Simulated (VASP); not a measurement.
# AlOs (F-43m) in VASP: a series of runs, part 2 of 2

VASP 6.6.1. The steps go on from the part before.

### Step 3. Relaxation of cell and atoms, r2SCAN

This run uses another cell than the first one, of 17.68 Å³/atom.

File POSCAR:

```
AlOs
1.0
    0.0000000000      2.6050000000      2.6050000000
    2.6050000000      0.0000000000      2.6050000000
    2.6050000000      2.6050000000      0.0000000000
Al Os
1 1
Direct
    0.0000000000      0.0000000000      0.0000000000
    0.2500000000      0.2500000000      0.2500000000
```

File INCAR.step1:

```
SYSTEM = AlOs
PREC     = Accurate       ! precision mode
ENCUT    = 660            ! plane-wave cutoff, eV
ISMEAR   = -1             ! smearing method
SIGMA    = 0.1            ! smearing width, eV
LREAL    = .FALSE.        ! projectors in reciprocal space
LASPH    = .TRUE.         ! aspherical terms in the spheres
NELM     = 120            ! most SCF steps
GGA      = PE             ! functional
ALGO     = Normal         ! electronic algorithm
EDIFF    = 1E-5           ! SCF threshold, eV
LWAVE    = .TRUE.         ! write WAVECAR
LCHARG   = .FALSE.        ! write CHGCAR
GGA_COMPAT= .FALSE.      
IBRION   = 2              ! ionic algorithm
ISIF     = 3              ! what is computed and relaxed
EDIFFG   = -0.005         ! ionic threshold
NELMIN   = 4            
NSW      = 100            ! ionic steps
```

File INCAR.step2:

```
SYSTEM = AlOs
PREC     = Accurate       ! precision mode
ENCUT    = 660            ! plane-wave cutoff, eV
EDIFF    = 1E-7           ! SCF threshold, eV
ISMEAR   = -1             ! smearing method
SIGMA    = 0.1            ! smearing width, eV
LREAL    = .FALSE.        ! projectors in reciprocal space
LASPH    = .TRUE.         ! aspherical terms in the spheres
NELM     = 120            ! most SCF steps
ALGO     = Normal         ! electronic algorithm
ISIF     = 3              ! what is computed and relaxed
LWAVE    = .FALSE.        ! write WAVECAR
LCHARG   = .FALSE.        ! write CHGCAR
METAGGA  = R2SCAN         ! meta-GGA
LMIXTAU  = .TRUE.       
IBRION   = 2              ! ionic algorithm
NSW      = 60             ! ionic steps
EDIFFG   = -0.01          ! ionic threshold
ISTART   = 1            
GGA_COMPAT= .FALSE.      
NELMIN   = 4
```

File KPOINTS:

```
Automatic mesh
0
G
  7 7 7
  0 0 0
```

Potentials or basis: VASP PAW PBE potentials, release 64 (Al, Os).

The run is started by

```sh
$ cat potpaw_PBE.64/Al/POTCAR potpaw_PBE.64/Os/POTCAR > POTCAR
$ cp INCAR.step1 INCAR
$ mpirun -np 1 vasp_std > vasp.out
$ cp INCAR.step2 INCAR
$ mpirun -np 1 vasp_std > vasp.out
```

OUTCAR:

```text
SYSTEM = AlOs
   PREC = Accurate
   ENCUT = 660
   EDIFF = 1E-7
   ISMEAR = -1
   LREAL = .FALSE.
   LASPH = .TRUE.
   NELM = 120
   ISIF = 3
   METAGGA = R2SCAN
   IBRION = 2
   NSW = 60
   EDIFFG = -0.01
   ISTART = 1
   NELMIN = 4

 ion  position               nearest neighbor table
   1  0.000  0.000  0.000-   2 2.26   2 2.26   2 2.26   2 2.26
   2  0.250  0.250  0.250-   1 2.26   1 2.26   1 2.26   1 2.26

  LATTYP: Found a face centered cubic cell.
 ALAT       =     5.2100000000

  Lattice vectors:

 A1 = (   0.0000000000,   2.6050000000,   2.6050000000)
 A2 = (   2.6050000000,   0.0000000000,   2.6050000000)
 A3 = (   2.6050000000,   2.6050000000,   0.0000000000)

Analysis of symmetry for initial positions (statically):
=====================================================================
 Subroutine PRICEL returns:
 Original cell was already a primitive cell.

 Routine SETGRP: Setting up the symmetry group for a
 face centered cubic supercell.

 Subroutine GETGRP returns: Found 24 space group operations
 (whereof 24 operations were pure point group operations)
 out of a pool of 48 trial point group operations.

The static configuration has the point symmetry T_d .

Analysis of symmetry for dynamics (positions and initial velocities):
=====================================================================
 Subroutine PRICEL returns:
 Original cell was already a primitive cell.

 Routine SETGRP: Setting up the symmetry group for a
 face centered cubic supercell.

 Subroutine GETGRP returns: Found 24 space group operations
 (whereof 24 operations were pure point group operations)
 out of a pool of 48 trial point group operations.

The dynamic configuration has the point symmetry T_d .

 Subroutine INISYM returns: Found 24 space group operations
 (whereof 24 operations are pure point group operations),
 and found     1 'primitive' translations

[... 132 lines left out ...]
  ---------------------------------------------------
  ext. energy  EPLUGINS =         0.00000000
  ---------------------------------------------------
  free energy    TOTEN  =       -55.89237427 eV

  energy without entropy =      -55.76895272  energy(sigma->0) =      -55.83066350

------------------------ aborting loop because EDIFF is reached ----------------------------------------

  FORCE on cell =-STRESS in cart. coord.  units (eV):
  Direction    XX          YY          ZZ          XY          YZ          ZX
  --------------------------------------------------------------------------------------
  -------------------------------------------------------------------------------------
  Total        6.3223865      6.3223865      6.3223865      0.0000000      0.0000000      0.0000000
  in kB      286.5091167    286.5091167    286.5091167      0.0000000      0.0000000      0.0000000
  external PRESSURE =     286.5091167 kB  Pullay stress =       0.0000000 kB
[... 23 lines left out ...]
--------------------------------------- Ionic step        2  -------------------------------------------

 number of electron      11.0000001 magnetization

 E-fermi :   1.7172     XC(G=0):  -9.5892

 val. band max:        1.7078324066   @ k =  -0.2857   0.1429   0.0000
 cond. band min:       1.7352683501   @ k =  -0.2857   0.4286   0.1429
 fundamental gap:      0.0274359435
 Fermi energy:         1.7171986638

 k-point     1 :       0.0000    0.0000    0.0000
  band No.  band energies     occupation
      1      -4.9139      2.00000
      2       0.2048      2.00000
      3       0.2048      2.00000
      4       0.2048      2.00000
      5       1.4725      1.84072
      6       1.4725      1.84072
      7       9.5123      0.00000
      8       9.5123      0.00000
      9       9.5123      0.00000
[... 291 lines left out ...]
  FREE ENERGIE OF THE ION-ELECTRON SYSTEM (eV)
  ---------------------------------------------------
  free  energy   TOTEN  =       -56.5121132925 eV

  energy  without entropy=      -56.3664322166  energy(sigma->0) =      -56.43927275

[... ionic steps 4 to 15 ...]

--------------------------------------- Ionic step       16  -------------------------------------------

 number of electron      10.9999999 magnetization

------------------------ aborting loop because EDIFF is reached ----------------------------------------
[... 67 lines left out ...]
--------------------------------------- Ionic step       18  -------------------------------------------

 number of electron      10.9999999 magnetization

 Free energy of the ion-electron system (eV)
  ---------------------------------------------------
  ext. energy  EPLUGINS =         0.00000000
  ---------------------------------------------------
  free energy    TOTEN  =       -56.51261458 eV

  energy without entropy =      -56.36744608  energy(sigma->0) =      -56.44003033

 E-fermi :   3.1566     XC(G=0): -10.6100

 val. band max:        3.1329933177   @ k =  -0.4286   0.4286   0.1429
 cond. band min:       3.1674676804   @ k =  -0.2857   0.1429   0.0000
 fundamental gap:      0.0344743627
 Fermi energy:         3.1565986771

 k-point     1 :       0.0000    0.0000    0.0000
  band No.  band energies     occupation
      1      -4.3603      2.00000
      2       1.2435      2.00000
      3       1.2435      2.00000
      4       1.2435      2.00000
      5       2.7776      1.95579
      6       2.7776      1.95579
      7      11.9268      0.00000
      8      11.9268      0.00000
      9      11.9268      0.00000
[... 255 lines left out ...]
  FREE ENERGIE OF THE ION-ELECTRON SYSTEM (eV)
  ---------------------------------------------------
  free  energy   TOTEN  =       -56.5126145768 eV

  energy  without entropy=      -56.3674460785  energy(sigma->0) =      -56.44003033

 reached required accuracy - stopping structural energy minimisation
```

It took 6.2 min on 1 thread of Intel Xeon Platinum 8259CL at 2.50GHz (Skylake/Cascade Lake), shared host; peak memory 0.2 GiB.

What came out:

```yaml
Free_energy: -56.5126 eV
Relaxed_volume: 21.79 Å³/atom
Relaxed_cell: a = 3.950 Å, b = 3.950 Å, c = 3.950 Å, α = 60.00°, β = 60.00°, γ = 60.00°
Space_group_after_relaxing_to_0.1_Å: F-43m (No. 216)
Energy_gained_by_relaxing: 310.1 meV/atom
Ionic_steps: 18
Pressure_after_relaxing: 0.0 GPa
Band_gap_on_the_k_mesh: zero (an odd number of electrons rules out a gap without spin polarisation)
```

The path:
```
step  energy change (eV)  largest force (eV/Å)  pressure (GPa)  volume (Å³)
   1              0.0000                0.0000           28.65        35.36
   2             -0.1141                0.0000          -12.75        54.12
   3             -0.6197                0.0000           -0.59        43.85
   4             -0.6202                0.0000           -0.12        43.62
   5             -0.6201                0.0000            0.25        43.45
   6             -0.6201                0.0000            0.25        43.45
   7             -0.6202                0.0000            0.23        43.46
   8             -0.6202                0.0000            0.23        43.46
   9             -0.6202                0.0000            0.23        43.46
  10             -0.6202                0.0000            0.23        43.46
  11             -0.6202                0.0000            0.23        43.46
  12             -0.6202                0.0000            0.23        43.46
  13             -0.6202                0.0000            0.23        43.46
  14             -0.6202                0.0000            0.22        43.46
  15             -0.6202                0.0000            0.20        43.47
  16             -0.6202                0.0000            0.17        43.49
  17             -0.6202                0.0000            0.10        43.52
  18             -0.6202                0.0000           -0.03        43.58
```

Final structure:
```
CELL_PARAMETERS angstrom
0.00000 2.79306 2.79306
2.79306 0.00000 2.79306
2.79306 2.79306 0.00000
ATOMIC_POSITIONS crystal
Al 0.00000 0.00000 0.00000
Os 0.25000 0.25000 0.25000
```

Caveat: the volume moved by over 15 % at a fixed basis, so the end points are rough; the PAW data sets were made with another functional, which shifts forces and pressure a little; spin-orbit coupling is left out, which moves the levels of the heavy elements.
